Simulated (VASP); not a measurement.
Computed with HSE06 screened hybrid (exact exchange on a k-mesh reduced by 3x3x1), VASP's PBE PAW potentials (set 64) (plane waves; VASP).

VASP ran on this input.

File POSCAR:
```
HfS2, 1 layers
1
    3.6020649416     0.0000000000    -0.0000000000
   -1.8010324708     3.1194795539    -0.0000000000
    0.0000000000     0.0000000000    19.2196758254
S Hf
2 1
Direct
  0.6666670000   0.3333330000   0.4241653846
  0.3333330000   0.6666670000   0.5758346154
  0.0000000000   0.0000000000   0.5000000000
```

**INCAR**
```
AEXX = 0.25
ALGO = Normal
EDIFF = 1E-5
ENCUT = 400
GGA = PE
HFSCREEN = 0.2
ISIF = 0
ISMEAR = 0
ISYM = 3
LASPH = .TRUE.
LCHARG = .FALSE.
LHFCALC = .TRUE.
LMAXMIX = 6
LREAL = .FALSE.
LVHAR = .TRUE.
LWAVE = .FALSE.
NELM = 50
NELMIN = 4
NKREDX = 3
NKREDY = 3
PREC = Normal
PRECFOCK = Fast
SIGMA = 0.05
SYMPREC = 1E-4
SYSTEM = HfS2, 1 layers
```

**KPOINTS**
```
Automatic mesh
0
Gamma
12 12 1
0 0 0
```

POTCAR, in this order: S Hf_pv (PBE.64 set). Program: vasp_std. Read from the step before: WAVECAR.

Exact exchange is summed on a reduced mesh (NKRED).

Task: Estimate the energy per atom (σ→0).

Result: 
The energy per atom (σ→0) is -9.010 eV/atom.

**OSZICAR**
```
...
DAV:   1    -0.270399120810E+02   -0.27040E+02   -0.63668E-01   608   0.462E+00    0.234E+00
DAV:   2    -0.270343019923E+02    0.56101E-02   -0.34615E-02   792   0.131E+00    0.176E+00
DAV:   3    -0.270314123533E+02    0.28896E-02   -0.17953E-02   824   0.751E-01    0.169E+00
DAV:   4    -0.270315172957E+02   -0.10494E-03   -0.19525E-03   888   0.279E-01    0.116E+00
DAV:   5    -0.270313386535E+02    0.17864E-03   -0.36782E-04   896   0.104E-01    0.676E-01
DAV:   6    -0.270313349688E+02    0.36847E-05   -0.17335E-04   904   0.664E-02    0.372E-01
DAV:   7    -0.270313428275E+02   -0.78587E-05   -0.14149E-05   712   0.254E-02
   1 F= -.27031343E+02 E0= -.27031343E+02  d E =-.138893E-16
```

The cell is a sheet with vacuum, built from HfS2 (1T layered). The cell's shape comes from a PBE relaxation.
